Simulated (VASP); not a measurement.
Given:

```
CELL_PARAMETERS angstrom
      0.00000     3.17433     3.17433
      3.17433     0.00000     3.17433
      3.17433     3.17433     0.00000
ATOMIC_POSITIONS crystal
  K  0.25000 0.25000 0.25000
  K  0.75000 0.75000 0.75000
  O  0.00000 0.00000 0.00000
```

These are PBEsol GGA, VASP's PBE PAW potentials (set 64) (plane waves; VASP) values and carry that method's errors. Numerical set-up: 520 eV cut-off, Gaussian smearing of 0.050 eV, potentials K_sv O.

Task: Give the energies of bands 10 to 15 at the high-symmetry points, in eV from the valence-band maximum.

Result: 
```tsv
band	Γ	X	U	L	W
10	-0.53	-0.78	-0.54	-0.49	-0.35
11	-0.53	0.00	-0.14	-0.22	-0.35
12	-0.53	0.00	-0.07	-0.22	-0.01
13	1.84	3.22	3.38	4.04	3.41
14	5.43	6.32	6.24	6.35	6.25
15	5.43	6.35	6.61	6.60	6.25
```

The gap is indirect, 1.84 eV, from the valence maximum at X to the conduction minimum at Γ.

The compound is K2O in the antifluorite structure. It was relaxed first.
